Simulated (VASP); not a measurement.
# WSeS in VASP: single point with HSE06

Aim: the single point of WSeS with HSE06.

Everything below comes from runs of VASP 6.6.1. Logs are shortened: lines on timing, memory, paths and dates and some standing lists are left out, and cuts for length are marked.

## (1) The cell of the first run

The cell holds a sheet with vacuum, 3 atoms: a = 3.233 Å, b = 3.233 Å, c = 19.227 Å, α = 90.00°, β = 90.00°, γ = 120.00°.

## (2) Single point, HSE06

File POSCAR:

```
WSeS
1.0
    3.2330497283      0.0000000000      0.0000000000
   -1.6165248641      2.7999031964      0.0000000000
    0.0000000000      0.0000000000     19.2273926704
S W Se
1 1 1
Direct
    0.6666666667      0.3333333333      0.4160730546
    0.3333333333      0.6666666667      0.4956530973
    0.6666666667      0.3333333333      0.5839269454
```

File INCAR.step1:

```
SYSTEM = WSeS
PREC = Accurate ; ENCUT = 400
EDIFF = 1E-5 ; ISMEAR = 0
SIGMA = 0.03 ; LREAL = .FALSE.
LASPH = .TRUE. ; NELM = 120
ALGO = Normal ; ISIF = 2
LWAVE = .TRUE. ; LCHARG = .FALSE.
LDIPOL = .TRUE. ; IDIPOL = 3
DIPOL = 0.5 0.5 0.499 ; GGA = PE
NBANDS = 20 ; GGA_COMPAT = .FALSE.
NELMDL = -8
```

File INCAR.step2:

```
SYSTEM = WSeS
PREC = Accurate ; ENCUT = 400
EDIFF = 1E-6 ; ISMEAR = 0
SIGMA = 0.03 ; LREAL = .FALSE.
LASPH = .TRUE. ; NELM = 120
ALGO = Normal ; ISIF = 2
LWAVE = .FALSE. ; LCHARG = .FALSE.
LDIPOL = .TRUE. ; IDIPOL = 3
DIPOL = 0.5 0.5 0.499 ; GGA = PE
LHFCALC = .TRUE. ; HFSCREEN = 0.2079
PRECFOCK = Normal ; ISTART = 1
NBANDS = 20 ; GGA_COMPAT = .FALSE.
```

File KPOINTS:

```
Automatic mesh
0
G
  6 6 1
  0 0 0
```

Potentials or basis: VASP PAW PBE potentials, release 64 (S, W_sv, Se).

The run is started by

```
$ cat potpaw_PBE.64/S/POTCAR potpaw_PBE.64/W_sv/POTCAR potpaw_PBE.64/Se/POTCAR > POTCAR
$ cp INCAR.step1 INCAR
$ mpirun -np 1 vasp_std > vasp.out
$ cp INCAR.step2 INCAR
$ mpirun -np 1 vasp_std > vasp.out
```

OUTCAR:

```text
SYSTEM = WSeS
   PREC = Accurate
   ENCUT = 400
   EDIFF = 1E-6
   ISMEAR = 0
   LREAL = .FALSE.
   LASPH = .TRUE.
   NELM = 120
   ISIF = 2
   GGA = PE
   LHFCALC = .TRUE.
   HFSCREEN = 0.2079
   PRECFOCK = Normal
   ISTART = 1

 ion  position               nearest neighbor table
   1  0.667  0.333  0.416-   2 2.41   2 2.41   2 2.41
   2  0.333  0.667  0.496-   1 2.41   1 2.41   1 2.41   3 2.52   3 2.52   3 2.52
   3  0.667  0.333  0.584-   2 2.52   2 2.52   2 2.52

  LATTYP: Found a hexagonal cell.
 ALAT       =     3.2330497283
 C/A-ratio  =     5.9471379305

  Lattice vectors:

 A1 = (   3.2330497283,   0.0000000000,   0.0000000000)
 A2 = (  -1.6165248641,   2.7999031964,   0.0000000000)
 A3 = (   0.0000000000,   0.0000000000,  19.2273926704)

Analysis of symmetry for initial positions (statically):
=====================================================================
 Subroutine PRICEL returns:
 Original cell was already a primitive cell.

 Routine SETGRP: Setting up the symmetry group for a
 hexagonal supercell.

 Subroutine GETGRP returns: Found  6 space group operations
 (whereof  6 operations were pure point group operations)
 out of a pool of 24 trial point group operations.

The static configuration has the point symmetry C_3v.

Analysis of symmetry for dynamics (positions and initial velocities):
=====================================================================
 Subroutine PRICEL returns:
 Original cell was already a primitive cell.

 Routine SETGRP: Setting up the symmetry group for a
 hexagonal supercell.

 Subroutine GETGRP returns: Found  6 space group operations
 (whereof  6 operations were pure point group operations)
 out of a pool of 24 trial point group operations.

The dynamic configuration has the point symmetry C_3v.

 Subroutine INISYM returns: Found  6 space group operations
 (whereof  6 operations are pure point group operations),
 and found     1 'primitive' translations

----------------------------------------------------------------------------------------

                                     Primitive cell

  volume of cell :     174.0507

  direct lattice vectors                    reciprocal lattice vectors
     3.233049728  0.000000000  0.000000000     0.309305481  0.178577602  0.000000000
    -1.616524864  2.799903196  0.000000000     0.000000000  0.357155205  0.000000000
     0.000000000  0.000000000 19.227392670     0.000000000  0.000000000  0.052009132

  length of vectors
     3.233049728  3.233049728 19.227392670     0.357155205  0.357155205  0.052009132

  position of ions in fractional coordinates (direct lattice)
     0.666666667  0.333333333  0.416073055
     0.333333333  0.666666667  0.495653097
     0.666666667  0.333333333  0.583926945

  ion indices of the primitive-cell ions
   primitive index   ion index
                 1           1
                 2           2
                 3           3

----------------------------------------------------------------------------------------

 KPOINTS: Automatic mesh

Automatic generation of k-mesh.
 Grid dimensions read from file:
 generate k-points for:    6    6    1

 Generating k-lattice:

  Cartesian coordinates                     Fractional coordinates (reciprocal lattice)
     0.051550913  0.029762934  0.000000000     0.166666667  0.000000000  0.000000000
     0.000000000  0.059525867  0.000000000     0.000000000  0.166666667  0.000000000
     0.000000000  0.000000000  0.052009132     0.000000000  0.000000000  1.000000000

  Length of vectors
     0.059525867  0.059525867  0.052009132

  Shift w.r.t. Gamma in fractional coordinates (k-lattice)
     0.000000000  0.000000000  0.000000000

 Subroutine IBZKPT returns following result:
 ===========================================

 Found      7 irreducible k-points:

 Following reciprocal coordinates:
            Coordinates               Weight
  0.000000  0.000000  0.000000      1.000000
  0.166667  0.000000  0.000000      6.000000
  0.333333  0.000000  0.000000      6.000000
  0.500000  0.000000  0.000000      3.000000
  0.166667  0.166667  0.000000      6.000000
  0.333333  0.166667  0.000000     12.000000
  0.333333  0.333333  0.000000      2.000000
   k-points           NKPTS =      7   k-points in BZ     NKDIM =     36   number of bands    NBANDS=     20
   number of dos      NEDOS =    301   number of ions     NIONS =      3
   total plane-waves  NPLWV =  72576
   dimension x,y,z NGX =    24 NGY =   24 NGZ =  126
   dimension x,y,z NGXF=    48 NGYF=   48 NGZF=  252
   ions per type =               1   1   1
   NGX,Y,Z   is equivalent  to a cutoff of  12.34, 12.34, 10.89 a.u.
   NGXF,Y,Z  is equivalent  to a cutoff of  24.68, 24.68, 21.79 a.u.
 SYSTEM =  WSeS
   PREC   = accura    normal or accurate (medium, high low for compatibility)
   ISTART =      1    job   : 0-new  1-cont  2-samecut
   ICHARG =      0    charge: 1-file 2-atom 10-const
   ISPIN  =      1    spin polarized calculation?
   LNONCOLLINEAR =      F non collinear calculations
   LSORBIT =      F    spin-orbit coupling
   LASPH  =      T    aspherical Exc in radial PAW
   ENCUT  =  400.0 eV  29.40 Ry    5.42 a.u.   5.27  5.27 31.36*2*pi/ulx,y,z
   NELM   =    120;   NELMIN=  2; NELMDL=  0     # of ELM steps
   EDIFF  = 0.1E-05   stopping-criterion for ELM
   LREAL  =      F    real-space projection
   EDIFFG = 0.1E-04   stopping-criterion for IOM
   NSW    =      0    number of steps for IOM
   IBRION =     -1    ionic relax: 0-MD 1-quasi-New 2-CG
   NFREE  =      0    steps in history (QN), initial steepest desc. (CG)
   ISIF   =      2    stress and relaxation
   ISYM   =      3    0-nonsym 1-usesym 2-fastsym
   POTIM  = 0.5000    time-step for ionic-motion
   TEBEG  =    0.0;   TEEND  =   0.0 temperature during run
   PSTRESS=    0.0 pullay stress
   NELECT =      26.0000    total number of electrons
   NUPDOWN=      -1.0000    fix difference up-down
   EMIN   =  10.00;   EMAX   =-10.00  energy-range for DOS
   EFERMI =   0.00;   METHOD = LEGACY
   ISMEAR =     0;   SIGMA  =   0.03  broadening in eV -4-tet -1-fermi 0-gaus
   EFERMI_NEDOS =   21; number of points for ismear=-14 and -15
   IALGO  =     38    algorithm
   IMIX   =      1    mixing-type and parameters
     AMIX     =   0.40;   BMIX     =  1.00
     AMIX_MAG =   1.60;   BMIX_MAG =  1.00
  volume/ion in A,a.u.               =      58.02       391.52
  Fermi-wavevector in a.u.,A,eV,Ry     =   0.868642  1.641495 10.266119  0.754538
  Thomas-Fermi vector in A             =   1.987349
   LORBIT       =      0    0 simple, 1 ext, 2 COOP (PROOUT), +10 PAW based schemes
   GGA     = PE    functional components
   LHFCALC =     T    Hartree Fock is set to
   PRECFOCK=normal    Normal, Fast or Accurate (Low or Medium for compatibility)
   ENCUT4O =  -1.0   cutoff for four orbital integrals eV
   NKREDX  =     1    reduce k-point grid by
   NKREDY  =     1    reduce k-point grid by
   NKREDZ  =     1    reduce k-point grid by
   AEXX    =    0.2500 exact exchange contribution
   HFSCREEN=    0.2079 screening length (either q_TF or 0.3 A-1)
   HFSCREENC=   0.2079 screening length for correlation (either q_TF or 0.3 A-1)
   ENCUTFOCK=  -1.0 apply spherical cutoff to Coloumb kernel
   IVDW    =     0    specifies the selected vdW correction
   LEPSILON=     F    determine dielectric tensor
   LRPA    =     F    only Hartree local field effects (RPA)
 non-spin polarized calculation
 Gauss-broadening in eV      SIGMA  =   0.03
  energy-cutoff  :      400.00
  volume of cell :      174.05
 maximum number of plane-waves:      3184
 NGX is ok and might be reduce to    24
  NGX = 16; NGY = 16; NGZ = 96

 number of electron      26.0000005 magnetization

 dipolmoment           0.000000      0.000000     -0.034575 electrons x Angstroem

 Free energy of the ion-electron system (eV)
  ---------------------------------------------------
  ext. energy  EPLUGINS =         0.00000000
  ---------------------------------------------------
  free energy    TOTEN  =       -26.91567895 eV

  energy without entropy =      -26.91567895  energy(sigma->0) =      -26.91567895

 E-fermi :  -1.7283     XC(G=0):  -3.3757

 val. band max:       -1.9554868950   @ k =   0.3333   0.3333   0.0000
 cond. band min:       0.2531589478   @ k =   0.3333   0.3333   0.0000
 fundamental gap:      2.2086458429
 Fermi energy:        -1.7283242017

 k-point     1 :       0.0000    0.0000    0.0000
  band No.  band energies     occupation
      1     -79.9799      2.00000
      2     -42.7688      2.00000
      3     -42.5866      2.00000
      4     -42.5866      2.00000
      5     -18.3816      2.00000
      6     -16.7158      2.00000
[... 12 lines left out ...]
     19       3.9326      0.00000
     20       4.1140      0.00000

 k-point     2 :       0.1667    0.0000    0.0000
  band No.  band energies     occupation
      1     -79.9754      2.00000
      2     -42.7525      2.00000
      3     -42.6773      2.00000
      4     -42.6078      2.00000
      5     -17.9098      2.00000
      6     -16.5152      2.00000
[... 12 lines left out ...]
     19       4.5348      0.00000
     20       4.9447      0.00000

 k-point     3 :       0.3333    0.0000    0.0000
  band No.  band energies     occupation
      1     -79.9664      2.00000
      2     -42.8551      2.00000
      3     -42.7194      2.00000
      4     -42.6501      2.00000
      5     -16.7842      2.00000
      6     -16.0566      2.00000
[... 12 lines left out ...]
     19       5.6134      0.00000
     20       5.8957      0.00000

 k-point     4 :       0.5000    0.0000    0.0000
  band No.  band energies     occupation
      1     -79.9620      2.00000
      2     -42.9423      2.00000
      3     -42.7026      2.00000
      4     -42.6711      2.00000
      5     -16.0569      2.00000
      6     -15.7862      2.00000
[... 12 lines left out ...]
     19       6.2979      0.00000
     20       6.4666      0.00000

 k-point     5 :       0.1667    0.1667    0.0000
  band No.  band energies     occupation
      1     -79.9687      2.00000
      2     -42.7943      2.00000
      3     -42.7278      2.00000
      4     -42.6566      2.00000
      5     -17.1003      2.00000
      6     -16.1774      2.00000
[... 12 lines left out ...]
     19       5.5268      0.00000
     20       5.9906      0.00000

 k-point     6 :       0.3333    0.1667    0.0000
  band No.  band energies     occupation
      1     -79.9620      2.00000
      2     -42.8971      2.00000
      3     -42.7171      2.00000
      4     -42.7028      2.00000
      5     -16.0882      2.00000
      6     -15.7726      2.00000
[... 12 lines left out ...]
     19       6.5116      0.00000
     20       7.1103      0.00000

 k-point     7 :       0.3333    0.3333    0.0000
  band No.  band energies     occupation
      1     -79.9598      2.00000
      2     -42.8434      2.00000
      3     -42.8255      2.00000
      4     -42.6947      2.00000
      5     -15.7125      2.00000
      6     -15.5967      2.00000
[... 12 lines left out ...]
     19       5.6698      0.00000
     20       7.9844      0.00000

------------------------ aborting loop because EDIFF is reached ----------------------------------------

 vacuum level on the upper side and lower side of the slab       (xc-potential included)        -0.332         0.337

  FORCE on cell =-STRESS in cart. coord.  units (eV):
  Direction    XX          YY          ZZ          XY          YZ          ZX
  --------------------------------------------------------------------------------------
  -------------------------------------------------------------------------------------
  Total       -0.6899449     -0.6899449     -0.7040920     -0.0000000      0.0000000      0.0000000
  in kB       -6.3511034     -6.3511034     -6.4813307     -0.0000000      0.0000000      0.0000000
  external PRESSURE =      -6.3945125 kB  Pullay stress =       0.0000000 kB

 VOLUME and BASIS-vectors are now :
 -----------------------------------------------------------------------------
  energy-cutoff  :      400.00
  volume of cell :      174.05
      direct lattice vectors                 reciprocal lattice vectors
     3.233049728  0.000000000  0.000000000     0.309305481  0.178577602  0.000000000
    -1.616524864  2.799903196  0.000000000     0.000000000  0.357155205  0.000000000
     0.000000000  0.000000000 19.227392670     0.000000000  0.000000000  0.052009132

 POSITION                                       TOTAL-FORCE (eV/Angst)
 -----------------------------------------------------------------------------------
      1.61652      0.93330      8.00000         0.000000     -0.000000      0.225650
     -0.00000      1.86660      9.53012        -0.000000      0.000000     -0.033576
      1.61652      0.93330     11.22739         0.000000     -0.000000     -0.192074
 -----------------------------------------------------------------------------------
    total drift:                               -0.000005      0.000002      0.000170

  FREE ENERGIE OF THE ION-ELECTRON SYSTEM (eV)
  ---------------------------------------------------
  free  energy   TOTEN  =       -26.9156789479 eV

  energy  without entropy=      -26.9156789479  energy(sigma->0) =      -26.91567895

 vacuum level on the upper side and lower side of the slab         3.504         4.196
```

Run time: 14 min. Hardware: 1 thread of Oxide Virtual Turin-like, shared host; peak memory 0.36 GiB.

What came out:

* Free energy: -26.9157 eV
* Largest force: 0.226 eV/Å
* Band gap on the k mesh: 2.21 eV

Forces in eV/Å, atoms in the order of the input:
```
S    0.000  0.000  0.226
W    0.000  0.000 -0.034
Se   0.000  0.000 -0.192
```

Levels at points of the mesh, in eV from the valence-band top:
| k point | band 11 | band 12 | band 13 | band 14 | band 15 | band 16 |
| --- | --- | --- | --- | --- | --- | --- |
| (0.00, 0.00, 0.00) | -1.49 | -1.49 | -0.11 | 3.65 | 3.65 | 3.91 |
| (0.50, 0.00, 0.00) | -2.50 | -1.26 | -1.13 | 3.33 | 3.71 | 4.68 |

Caveat: the PAW data sets were made with another functional, which shifts forces and pressure a little; spin-orbit coupling is left out, which moves the levels of the heavy elements.
